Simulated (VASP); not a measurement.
**CrN (relaxed from the NiAs type structure, space group P6_3/mmc): computed properties**

The numbers are results of r2SCAN meta-GGA, VASP's PBE PAW potentials (set 64) (plane waves; VASP), not measurements.

For CrN, the space group is P6_3/mmc (194) and the cell is a = b = 2.6955 Å, c = 5.1015 Å, α = β = 90.00°, γ = 120.00°. The volume per atom is 8.03 Å³/atom, the band gap (over mesh and band path) is none (metal, semimetal or under 0.01 eV) and the density is 6.83 g/cm³.

```cif
data_Cr2N2
_chemical_formula_sum 'Cr2 N2'
_space_group_name_H-M_alt 'P 1'
_space_group_IT_number 1
_cell_length_a 2.69554
_cell_length_b 2.69554
_cell_length_c 5.10147
_cell_angle_alpha 90.000
_cell_angle_beta 90.000
_cell_angle_gamma 120.000
loop_
_space_group_symop_operation_xyz
  'x, y, z'
loop_
_atom_site_label
_atom_site_type_symbol
_atom_site_fract_x
_atom_site_fract_y
_atom_site_fract_z
_atom_site_occupancy
Cr1 Cr 0.00000 0.00000 0.00000 1
Cr2 Cr 0.00000 0.00000 0.50000 1
N1 N 0.33333 0.66667 0.25000 1
N2 N 0.66667 0.33333 0.75000 1
```

The structure was generated: CrN was put into the NiAs type type (P6_3/mmc), which need not be its known phase. It was relaxed first, which changed the volume by -29 %. Symmetry was kept, so distortions that lower it aren't found. No magnetic moments were set, and the results are for the non-magnetic state. Chromium nitrides can carry moments, which would enlarge the cell and could change the electronic structure.
